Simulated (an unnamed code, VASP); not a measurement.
## Cross-check of Hf (0001) between VASP and the unnamed code

Aim: how closely do two programs agree when they are given the same cell, functional and k mesh? Of the first pair: The structure shown is the start of the unnamed-code relaxation below; VASP solves that cell, so the two are compared at the walk's first step.

Method: plane waves, with VASP 6.6.1 beside it; PBEsol, in the unnamed code.

### Step 1. The structure

The cell holds 4 atoms: 4 Hf. Its edges and angles: a = 3.200 Å, b = 3.200 Å, c = 25.594 Å, α = 90.0°, β = 90.0°, γ = 60.0°. Vacuum lies along c.

### Step 2. The unnamed code: relaxation, PBEsol

The unnamed code runs on its default PAW (the set named soft_2) files.

The two programs are compared at the cell with which this relaxation starts, whose forces are those of its first step.

Input file input.yaml:

```yaml
crystal:
  lattice:
    - [3.2, 0.0, 0.0]
    - [1.6, 2.7712812921, 0.0]
    - [0.0, 0.0, 25.5936]
  atoms:
    - { symbol: Hf, position: [0.6666666667, 0.6666666667, 0.3516504126] }
    - { symbol: Hf, position: [0.0, 0.0, 0.4505501375] }
    - { symbol: Hf, position: [0.6666666667, 0.6666666667, 0.5494498625] }
    - { symbol: Hf, position: [0.0, 0.0, 0.6483495874] }
kpoints:
  mp_grid: { grid: [11, 11, 1] }
hamiltonian:
  xc: pbesol
scf:
  occupations: { method: fermi_dirac, width: 0.1 }
  convergence: { dr2_threshold: 1.0e-08 }
efield:
  axis: 3
  dipole_correction: true
  ramp_position: 0.97
  ramp_width: 0.06
relax:
  f_tol: 0.02
  max_steps: 60
  constraints: [{ sites: [0, 1] }]
output:
  write_potential: true
  write_density: true
  volumetric_format: npy
```

On the command line:

```console
$ dft run input.yaml --threads 4 --pin off --max-ram 12288MiB --backend cpu --events-out ev --progress --plain --runs-dir out
```

Numbers of over 12 decimals in the logs are rounded to 6 here.

The log of the run:

```text
Engine: dft, aarch64-unknown-linux-gnu
Pseudopotentials: kind: paw
Pseudopotential: Hf, paw, valence charge 26, recommended cutoff 420 eV (normal), Hf.paw
Functional definition: PBEsol
  exchange = pbesol_x
  correlation = pbesol_c
Crystal: 4 atoms, lattice volume = 226.967 Å³
Basis set: ecut = 420 eV, 4501 PW (Γ), exchange–correlation on 48×48×360 points (8 copies of the dense FFT grid, shifted against one another)
Bands: 63, of which v1, the nominal top of the filled ones, is band 52 counted from 1 (51 counted from 0)
Symmetry: 6 space group operations
k-points: 16 of 121 (time reversal used)
Non-local potential: Hf, projectors of the file, l = 0: 3, l = 1: 2, l = 2: 2, l = 3: 3
PAW form: soft (Blöchl's): semilocal exchange-correlation on the pseudo side does not see the compensation charge
PAW frozen core: Hf, regenerated for the run's functional, and the local potential with it (the file was generated under x = pbe(κ = 0.804, μ = 0.219515), c = pbe(β = 0.066725))
PAW one-centre angular grid: Hf, 590 points (default); XC on 64 Gauss nodes
Initial density: superposition of atomic densities (neutral atoms: chi_scale 0, normalization atom), corrected by the library's trained network
Initial wavefunctions: pseudopotential atomic-orbital guess
Functional: x = pbesol(κ = 0.804, μ = 0.123457), c = pbesol(β = 0.046)
SCF iter   1: F=—  HF=-62389.974376 eV  |F-HF|=—  |Δ(HF+E_count)|=         —  Δρ=7.48e-3  dr2=3.00e0  ethr=1.77e-3  p=0.000 e·Å  D=2.71e-14 V/Å  ΔV_dip=-0.00 eV  dr2_dipole=1.76e-8  V_vac-E_F(+/−)=4.62/4.62 eV  ⟨swp⟩=5.5  Hψ=3316  notcnv=0
efield: sawtooth ramp at fractional position 0.9700 (set: `efield.ramp_position`, or a place that a band, a saddle search or an elastic batch's reference lends), width 0.0600; the density the first Hamiltonian is built on has a dipole p = 0.000 e·Å; the dipole correction subtracts the counter field D = 2.71e-14 V/Å, which shifts the + side's vacuum level by -0.00 eV against the − side's; the planar-averaged density in the ramp window peaks in size at 2.6e-5 e/Å³
preconditioner: auto → LDOS  [metal: Δε(μ)=0.007 eV  Ē_g=17.039 eV  σ=0.100 eV  W_gap=0.02  n_scr=60 (ndim 8)  ℏωp=24.1 eV  f_vac=0.553  D(μ)=6.13/eV (n_scr^D=18)  β→1.0]
SCF iter   2: F=—  HF=-62389.899407 eV  |F-HF|=—  |Δ(HF+E_count)|=   7.50e-2  Δρ=2.58e-3  dr2=1.12e-1  ethr=1.77e-3  p=0.000 e·Å  D=1.61e-5 V/Å  ΔV_dip=-0.00 eV  dr2_dipole=3.68e-9  V_vac-E_F(+/−)=4.41/4.41 eV  ⟨swp⟩=2.0  Hψ=1285  notcnv=0  defer=4
SCF iter   3: F=—  HF=-62389.893542 eV  |F-HF|=—  |Δ(HF+E_count)|=   5.87e-3  Δρ=1.43e-3  dr2=1.69e-2  ethr=1.08e-4  p=0.000 e·Å  D=3.66e-6 V/Å  ΔV_dip=-0.00 eV  dr2_dipole=1.53e-7  V_vac-E_F(+/−)=4.46/4.46 eV  ⟨swp⟩=2.0  Hψ=1943  notcnv=0  defer=4
SCF iter   4: F=—  HF=-62389.891352 eV  |F-HF|=—  |Δ(HF+E_count)|=   2.19e-3  Δρ=3.35e-4  dr2=1.14e-3  ethr=1.62e-5  p=0.000 e·Å  D=3.18e-6 V/Å  ΔV_dip=-0.00 eV  dr2_dipole=4.90e-10  V_vac-E_F(+/−)=4.44/4.44 eV  ⟨swp⟩=2.0  Hψ=1806  notcnv=0  defer=4
SCF iter   5: F=—  HF=-62389.891379 eV  |F-HF|=—  |Δ(HF+E_count)|=   2.66e-5  Δρ=1.48e-4  dr2=8.72e-5  ethr=1.10e-6  p=0.000 e·Å  D=2.27e-6 V/Å  ΔV_dip=-0.00 eV  dr2_dipole=3.39e-9  V_vac-E_F(+/−)=4.44/4.44 eV  ⟨swp⟩=2.0  Hψ=1571  notcnv=0  defer=4
SCF iter   6: F=—  HF=-62389.891410 eV  |F-HF|=—  |Δ(HF+E_count)|=   3.16e-5  Δρ=5.95e-5  dr2=1.18e-5  ethr=8.39e-8  p=0.000 e·Å  D=1.57e-6 V/Å  ΔV_dip=-0.00 eV  dr2_dipole=4.17e-10  V_vac-E_F(+/−)=4.44/4.44 eV  ⟨swp⟩=2.2  Hψ=1663  notcnv=0  defer=4
SCF iter   7: F=—  HF=-62389.891422 eV  |F-HF|=—  |Δ(HF+E_count)|=   1.22e-5  Δρ=2.01e-5  dr2=9.86e-7  ethr=1.14e-8  p=0.000 e·Å  D=8.40e-7 V/Å  ΔV_dip=-0.00 eV  dr2_dipole=7.52e-11  V_vac-E_F(+/−)=4.43/4.43 eV  ⟨swp⟩=2.6  Hψ=1838  notcnv=0  defer=4
SCF iter   8: F=—  HF=-62389.891294 eV  |F-HF|=—  |Δ(HF+E_count)|=   1.29e-4  Δρ=7.94e-6  dr2=3.69e-7  ethr=9.49e-10  p=0.000 e·Å  D=4.76e-7 V/Å  ΔV_dip=-0.00 eV  dr2_dipole=6.55e-11  V_vac-E_F(+/−)=4.43/4.43 eV  ⟨swp⟩=2.4  Hψ=1914  notcnv=0  defer=4
SCF iter   9: F=—  HF=-62389.891294 eV  |F-HF|=—  |Δ(HF+E_count)|=   3.31e-7  Δρ=2.86e-6  dr2=1.85e-8  ethr=3.55e-10  p=0.000 e·Å  D=3.08e-7 V/Å  ΔV_dip=-0.00 eV  dr2_dipole=8.50e-12  V_vac-E_F(+/−)=4.43/4.43 eV  ⟨swp⟩=2.0  Hψ=1593  notcnv=0  defer=4
SCF iter  10: F=-62389.891294 eV  HF=-62389.891294 eV  |F-HF|=2.37e-8  |Δ(HF+E_count)|=   8.02e-8  Δρ=1.25e-6  dr2=3.99e-9  ethr=9.62e-12  p=0.000 e·Å  D=1.93e-7 V/Å  ΔV_dip=-0.00 eV  dr2_dipole=1.48e-14  V_vac-E_F(+/−)=4.43/4.43 eV  ⟨swp⟩=9.9  Hψ=8041  notcnv=0
SCF 1 converged in 10 iterations: F = -62389.891294 eV  dr2 = 3.99e-9
  greatest PAW one-centre occupation: 0.998 electrons in one spin orbital (limit 2), on the Hf atom at site 0 (counted from 0), in its partial waves of l = 3
[...]
preconditioner: auto → LDOS  [metal: Δε(μ)=0.039 eV  Ē_g=17.013 eV  σ=0.100 eV  W_gap=0.10  n_scr=60 (ndim 8)  ℏωp=24.1 eV  f_vac=0.557  D(μ)=5.48/eV (n_scr^D=16)  β→1.0]
SCF iter   2: F=—  HF=-62389.987132 eV  |F-HF|=—  |Δ(HF+E_count)|=   1.06e-3  Δρ=5.04e-4  dr2=1.90e-3  ethr=2.92e-5  p=0.004 e·Å  D=2.79e-3 V/Å  ΔV_dip=-0.07 eV  dr2_dipole=1.31e-5  V_vac-E_F(+/−)=4.38/4.45 eV  ⟨swp⟩=2.0  Hψ=1229  notcnv=0  defer=7
SCF iter   3: F=—  HF=-62389.986984 eV  |F-HF|=—  |Δ(HF+E_count)|=   1.48e-4  Δρ=2.76e-4  dr2=4.66e-4  ethr=1.83e-6  p=0.003 e·Å  D=2.63e-3 V/Å  ΔV_dip=-0.07 eV  dr2_dipole=9.04e-7  V_vac-E_F(+/−)=4.39/4.45 eV  ⟨swp⟩=2.0  Hψ=1771  notcnv=0  defer=7
SCF iter   4: F=—  HF=-62389.986897 eV  |F-HF|=—  |Δ(HF+E_count)|=   8.75e-5  Δρ=4.97e-5  dr2=1.58e-5  ethr=4.48e-7  p=0.003 e·Å  D=2.75e-3 V/Å  ΔV_dip=-0.07 eV  dr2_dipole=7.69e-9  V_vac-E_F(+/−)=4.38/4.45 eV  ⟨swp⟩=2.0  Hψ=1744  notcnv=0  defer=7
SCF iter   5: F=—  HF=-62389.986903 eV  |F-HF|=—  |Δ(HF+E_count)|=   6.33e-6  Δρ=2.10e-5  dr2=4.04e-6  ethr=1.52e-8  p=0.004 e·Å  D=2.83e-3 V/Å  ΔV_dip=-0.07 eV  dr2_dipole=1.16e-6  V_vac-E_F(+/−)=4.38/4.45 eV  ⟨swp⟩=2.0  Hψ=1610  notcnv=0  defer=7
SCF iter   6: F=—  HF=-62389.986775 eV  |F-HF|=—  |Δ(HF+E_count)|=   1.28e-4  Δρ=5.83e-6  dr2=1.55e-7  ethr=3.89e-9  p=0.004 e·Å  D=2.86e-3 V/Å  ΔV_dip=-0.07 eV  dr2_dipole=7.45e-8  V_vac-E_F(+/−)=4.38/4.45 eV  ⟨swp⟩=2.1  Hψ=1458  notcnv=0  defer=7
SCF iter   7: F=—  HF=-62389.986775 eV  |F-HF|=—  |Δ(HF+E_count)|=   2.12e-7  Δρ=2.09e-6  dr2=1.45e-8  ethr=1.49e-10  p=0.004 e·Å  D=2.89e-3 V/Å  ΔV_dip=-0.07 eV  dr2_dipole=4.56e-9  V_vac-E_F(+/−)=4.38/4.45 eV  ⟨swp⟩=2.2  Hψ=1700  notcnv=0  defer=7
SCF iter   8: F=-62389.986775 eV  HF=-62389.986775 eV  |F-HF|=2.83e-9  |Δ(HF+E_count)|=   2.20e-8  Δρ=6.81e-7  dr2=7.34e-9  ethr=9.62e-12  p=0.004 e·Å  D=2.90e-3 V/Å  ΔV_dip=-0.07 eV  dr2_dipole=1.89e-9  V_vac-E_F(+/−)=4.38/4.45 eV  ⟨swp⟩=10.2  Hψ=8134  notcnv=0
SCF 4 converged in 8 iterations: F = -62389.986775 eV  dr2 = 7.34e-9
relax step   4: F+E_penalty+E_count = -62389.98677525 eV  Δ(F+E_penalty+E_count) = -1.487e-3 eV  max|allowed force component| = 1.734e-2 eV/Å  Δτ_max = 0.0171 Å  (8 SCF iters, accepted)
NSCF: frozen V_eff on 16 k-points
the band table was solved once a step of the walk had ended and its energy, with any forces and stress, was formed, with the checks that follow a solve (4632 applications of the Hamiltonian). They found nothing against the state; the energy, forces and stress were not computed again (output.eigenvalues in the input reference)
WARN: The output density's exchange-correlation potential varies sharply where the density is thin. Do not read a vacuum level from v_tot or v_xc, or from such a field of the output density. On a cell that repeats whose density bears no net charge and no dipole along the vacuum's axis use v_es (v_loc + v_h of the components); under efield.dipole_correction with no amplitude use v_es + v_field, which holds any externa [...]
SCF converged after 8 iterations
Free energy (F): -62389.986775 eV
Harris-Foulkes:  -62389.986775 eV  (|F-HF|=2.83e-9)
Internal energy: -62389.805389 eV  (E = F + TS)
E sigma→0 (E₀):  -62389.896082 eV
Entropy (-TS):   -0.181386 eV (-45.346 meV/atom)
Fermi energy:    5.209116 eV
Dipole field:    D = 0.002845 V/Å  (p = 0.003568 e·Å, saw-weighted, corrected)
Work function:   Φ+ = 4.3800 eV   Φ− = 4.4528 eV
Levels:          The Fermi level and band energies are counted from a zero that moves with the ramp; work functions are not
--- Per-component energies (eV) ---
  E_band       = -1381.871949
  E_kinetic    = 1695.040697
  E_local      = -201465.093553  (includes V_loc(G=0)·N_el)
  E_nonlocal   = -4955.113913
  E_hartree    = 99363.512008
  E_xc         = -1188.174697
  E_vxc        = -1060.010986  (∫ρ·V_xc dr)
  E_paw        = -27228.835471  (= ΣΔE_a)
  E_vpaw       = 5676.277599  (= ΣTr[D̂ρ^β])
  E_aug_tail   = -0.000005  (compensation charges beyond the density's cutoff)
  E_efield     = 0.000005  (sawtooth field / dipole correction)
  E_vefield    = 0.008277  (∫n·V_field dr)
  E_ewald      = 71383.855173
  E_core_change = 5.004366  (= ΣΔE_core)
  E_smearing   = -0.181386  (= −TS)
  E_closure    = 0.000000  (closes the sum)
  Σ components = -62389.986775   (vs F -62389.986775, Δ=0.00e0)
--- Forces (eV/Å), atoms counted from 1 ---
  atom   1  Hf     0.00000000     0.00000000     0.90013242
  atom   2  Hf     0.00000000    -0.00000000    -0.88841087
  atom   3  Hf    -0.00000000     0.00000000    -0.01733799
  atom   4  Hf    -0.00000000    -0.00000000     0.00566259
  max |Σ_I F_I| component: 4.61e-5 eV/Å
--- Band table (eV; the first three rows and the last of 16) ---
  k-point 0: bands = [... 48 lower, 4.9863, 5.2374, 5.7401, 5.9959, 6.2063, 6.2063, 6.3168, 6.3168, ... 7 higher]
  k-point 1: bands = [... 48 lower, 4.8782, 5.1667, 5.5192, 5.7660, 6.0282, 6.1069, 6.3889, 6.4347, ... 7 higher]
  k-point 2: bands = [... 48 lower, 4.5029, 4.7976, 4.9872, 5.3689, 5.5244, 5.8859, 6.2654, 6.5652, ... 7 higher]
  k-point 15: bands = [... 48 lower, 3.7945, 4.1738, 4.2933, 5.0136, 5.1961, 5.4670, 5.4815, 5.6903, ... 7 higher]
--- Relaxed structure (4 steps of the walk, 4 accepted, 0 SCFs on fresh bases) ---
  F+E_penalty+E_count = -62389.98677525 eV   max|allowed force component| = 1.734e-2 eV/Å
  atoms:
    - { symbol: Hf, position: [0.666667, 0.666667, 0.3516504126] }
    - { symbol: Hf, position: [0.0, 0.0, 0.4505501375] }
    - { symbol: Hf, position: [0.666667, 0.666667, 0.551250] }
    - { symbol: Hf, position: [0, 0, 0.642183] }
```

Elapsed: 26 s, on 4 threads of Arm Neoverse V1, shared host; peak memory 0.69 GiB.

In the SCF lines HF is the Harris–Foulkes energy and dr2 the Hartree energy of the density residual, in eV; the loop may stop once dr2 is under the threshold and the program's other checks hold. Hψ counts applications of the Hamiltonian.

### Step 3. VASP: single point, PBEsol, start cell, pair 1

The same cell, functional, mesh and smearing now go to VASP, with its own data sets.

Lines of VASP's logs that name or quote its potential files are left out.

Input file INCAR:

```
SYSTEM = Hf
PREC = Accurate
ENCUT = 400
EDIFF = 1E-06
NELM = 120
ISMEAR = -1
SIGMA = 0.1
LREAL = .FALSE.
ALGO = Normal
GGA = PS
NBANDS = 26
LASPH = .TRUE.
LORBIT = 11
LWAVE = .FALSE.
LCHARG = .FALSE.
ISIF = 2
LDIPOL = .TRUE.
IDIPOL = 3
DIPOL = 0.5 0.5 0.5
LVHAR = .TRUE.
GGA_COMPAT = .FALSE.
NELMDL = -8
KPAR = 4
```

Input file POSCAR:

```
Hf
1.0
    3.2000000000      0.0000000000      0.0000000000
    1.6000000000      2.7712812921      0.0000000000
    0.0000000000      0.0000000000     25.5936000000
Hf
4
Direct
    0.6666666166      0.6666666916      0.3516504126
    0.9999999500      0.0000000250      0.4505501375
    0.6666666166      0.6666666916      0.5494498625
    0.9999999500      0.0000000250      0.6483495874
```

Input file KPOINTS:

```
Automatic mesh
0
Gamma
11 11 1
0 0 0
```

PAW data sets: Hf_pv (PBE family, release 64).

On the command line:

```console
$ mpirun -np 4 vasp_std
```

The log of the run:

```text
[banner, memory and clock lines left out]
running    4 mpi-ranks, on    1 nodes
 distrk:  each k-point on    1 cores,    4 groups
 distr:  one band on    1 cores,    1 groups

 POSCAR found type information on POSCAR Hf
 POSCAR found :  1 types and       4 ions
|                                                                             |
|               ----> ADVICE to this user running VASP <----                  |
|                                                                             |
|     You enforced a specific xc type in the INCAR file but a different       |
|     [... a line on the potential file left out ...]
|     I HOPE YOU KNOW WHAT YOU ARE DOING!                                     |
|                                                                             |

 LDA part: xc-table for (Slater+PW92), standard interpolation
 POSCAR, INCAR and KPOINTS ok, starting setup
 FFT: planning ... GRIDC
 FFT: planning ... GRID_SOFT
 FFT: planning ... GRID
 WAVECAR not read
 entering main loop
       N       E                     dE             d eps       ncg     rms          rms(c)
DAV:   1     0.113630144743E+03    0.11363E+03   -0.20355E+04  1160   0.106E+03
DAV:   2    -0.345909496398E+02   -0.14822E+03   -0.14601E+03  1048   0.248E+02
DAV:   3    -0.428040583316E+02   -0.82131E+01   -0.79371E+01  1000   0.438E+01
DAV:   4    -0.432599801492E+02   -0.45592E+00   -0.44870E+00  1220   0.938E+00
DAV:   5    -0.432711637267E+02   -0.11184E-01   -0.11134E-01  1190   0.137E+00
DAV:   6    -0.432715124824E+02   -0.34876E-03   -0.34807E-03  1228   0.249E-01
DAV:   7    -0.432715252099E+02   -0.12727E-04   -0.12712E-04  1182   0.440E-02
DAV:   8    -0.432715259249E+02   -0.71497E-06   -0.71387E-06  1068   0.939E-03    0.909E+01
DAV:   9    -0.477870029168E+02   -0.45155E+01   -0.10349E+02  1160   0.279E+01    0.591E+01
DAV:  10    -0.552126062636E+02   -0.74256E+01   -0.30302E+02  1126   0.297E+01    0.605E+01
DAV:  11    -0.397694913962E+02    0.15443E+02   -0.12321E+02  1110   0.227E+01    0.145E+01
DAV:  12    -0.404006833868E+02   -0.63119E+00   -0.12494E+01  1094   0.992E+00    0.199E+01
DAV:  13    -0.399019322604E+02    0.49875E+00   -0.19542E+00  1112   0.488E+00    0.136E+01
DAV:  14    -0.399149099019E+02   -0.12978E-01   -0.11296E-01  1188   0.137E+00    0.140E+01
[...]
DAV:  27    -0.397866570023E+02   -0.12065E-04   -0.99943E-06  1060   0.155E-02    0.265E-02
DAV:  28    -0.397866631392E+02   -0.61370E-05   -0.17039E-06   552   0.827E-03    0.199E-02
DAV:  29    -0.397866693068E+02   -0.61676E-05   -0.10546E-06   548   0.547E-03    0.122E-02
DAV:  30    -0.397866721930E+02   -0.28862E-05   -0.16942E-06   530   0.401E-03    0.414E-03
DAV:  31    -0.397866748792E+02   -0.26862E-05   -0.34982E-07   500   0.191E-03    0.649E-03
DAV:  32    -0.397866766495E+02   -0.17702E-05   -0.10351E-07   476   0.134E-03    0.602E-03
DAV:  33    -0.397866787297E+02   -0.20803E-05   -0.45317E-07   492   0.236E-03    0.368E-03
DAV:  34    -0.397866796394E+02   -0.90967E-06   -0.41338E-08   452   0.984E-04
   1 F= -.39786680E+02 E0= -.39685047E+02  d E =-.203264E+00
```

Hardware: 4 MPI ranks of AMD EPYC 7R13 (Zen 3), shared host.

Parts of OUTCAR (step 3):

```text
ion  position               nearest neighbor table
   1  0.667  0.667  0.352-   2 3.13   2 3.13   2 3.13
   2  1.000  0.000  0.451-   1 3.13   1 3.13   1 3.13   3 3.13   3 3.13   3 3.13
   3  0.667  0.667  0.549-   4 3.13   4 3.13   4 3.13   2 3.13   2 3.13   2 3.13
   4  1.000  0.000  0.648-   3 3.13   3 3.13   3 3.13

  LATTYP: Found a hexagonal cell.
 ALAT       =     3.2000000000
 C/A-ratio  =     7.9980000000

 Subroutine GETGRP returns: Found 12 space group operations
 (whereof  6 operations were pure point group operations)

The static configuration has the point symmetry C_3v.
 The point group associated with its full space group is D_3d.

 Found     16 irreducible k-points:

   k-points           NKPTS =     16   k-points in BZ     NKDIM =     16   number of bands    NBANDS=     26

   dimension x,y,z NGX =    24 NGY =   24 NGZ =  168
   dimension x,y,z NGXF=    48 NGYF=   48 NGZF=  336

   ENCUT  =  400.0 eV  29.40 Ry    5.42 a.u.   5.22  5.22 41.74*2*pi/ulx,y,z

   NELECT =      40.0000    total number of electrons

 k-points in reciprocal lattice and weights: Automatic mesh
   0.00000000  0.00000000  0.00000000       0.008
   0.09090909  0.00000000  0.00000000       0.050
   0.18181818 -0.00000000  0.00000000       0.050
   0.27272727  0.00000000  0.00000000       0.050
   0.36363636 -0.00000000  0.00000000       0.050
   0.45454545  0.00000000  0.00000000       0.050
   0.18181818  0.09090909  0.00000000       0.050
   0.27272727  0.09090909  0.00000000       0.099
   0.36363636  0.09090909  0.00000000       0.099
[...]
-0.45454545  0.27272727  0.00000000       0.050
  -0.36363636  0.27272727  0.00000000       0.050

 dipolmoment           0.000000      0.000000     -0.000000 electrons x Angstroem

 average (electrostatic) potential at core
       1 -43.0185       2 -42.5188       3 -42.5188       4 -43.0185

 E-fermi :  -0.6955

 k-point     1 :       0.0000    0.0000    0.0000
  band No.  band energies     occupation
    ...
     14      -6.5801      2.00000
     15      -5.3707      2.00000
     16      -4.5146      2.00000
     17      -0.8004      1.48113
     18      -0.6663      0.85486
     19      -0.2001      0.01401
     20      -0.1266      0.00674
     21       0.4438      0.00002
     22       0.4438      0.00002
     23       0.4841      0.00002
    ...

 k-point     2 :       0.0909    0.0000    0.0000
  band No.  band energies     occupation
    ...
     14      -6.3443      2.00000
     15      -5.1301      2.00000
     16      -4.2639      2.00000
     17      -0.8654      1.69083
     18      -0.7589      1.30676
     19      -0.3790      0.08102
     20      -0.2547      0.02407
     21       0.0581      0.00107
     22       0.2033      0.00025
     23       0.4935      0.00001
    ...

 k-point     3 :       0.1818   -0.0000    0.0000
  band No.  band energies     occupation
    ...
     15      -4.4876      2.00000
     16      -3.6002      2.00000
     17      -1.2484      1.99209
     18      -1.1338      1.97532
     19      -0.8403      1.61933
     20      -0.5656      0.42847
     21      -0.3445      0.05804
     22      -0.1704      0.01043
     23       0.2931      0.00010
     24       0.5996      0.00000
    ...

  Total       -4.6613972     -4.6613972     -4.3418916      0.0000000      0.0000000     -0.0000000
  in kB      -32.9052146    -32.9052146    -30.6497963      0.0000000      0.0000000     -0.0000000
  external PRESSURE =     -32.1534085 kB  Pullay stress =       0.0000000 kB

  energy-cutoff  :      400.00
  volume of cell :      226.97
      direct lattice vectors                 reciprocal lattice vectors
     3.200000000  0.000000000  0.000000000     0.312500000 -0.180421959  0.000000000
     1.600000000  2.771281292  0.000000000     0.000000000  0.360843918  0.000000000
     0.000000000  0.000000000 25.593600000     0.000000000  0.000000000  0.039072268

 POSITION                                       TOTAL-FORCE (eV/Angst)
 -----------------------------------------------------------------------------------
      3.20000      1.84752      9.00000         0.000000     -0.000000      0.847393
      3.20000      0.00000     11.53120        -0.000000      0.000000     -0.845008
      3.20000      1.84752     14.06240         0.000000      0.000000      0.845008
      3.20000      0.00000     16.59360        -0.000000      0.000000     -0.847393
 -----------------------------------------------------------------------------------
    total drift:                                0.000128     -0.000074      0.000002

  FREE ENERGIE OF THE ION-ELECTRON SYSTEM (eV)
  ---------------------------------------------------
  free  energy   TOTEN  =       -39.7866796394 eV

  energy  without entropy=      -39.5834152447  energy(sigma->0) =      -39.68504744

 vacuum level on the upper side and lower side of the slab         3.739         3.739

 total charge
# of ion       s       p       d       tot
------------------------------------------
    1        0.408   6.258   1.493   8.159
    2        0.392   6.388   1.545   8.324
    3        0.392   6.388   1.545   8.324
    4        0.408   6.258   1.493   8.159
--------------------------------------------------
tot          1.600  25.290   6.076  32.966

[... 3 further parts left out ...]
```

(Part 1 of 2 ends here.)

[Lines on the potential files, build, host, timing and source positions are cut from VASP's logs without a mark.]

[Logs are printed without paths, hosts, clocks, repeated set-up lines and the standing remarks that a program may print on its own settings, such as how far it seeks lower states.]

[Hosts, paths, dates, database ids (printed as entryN), source tags and the programs' standing remarks are cut or masked in the printed files.]

[VASP runs that did not converge can be left out without a line of their own.]
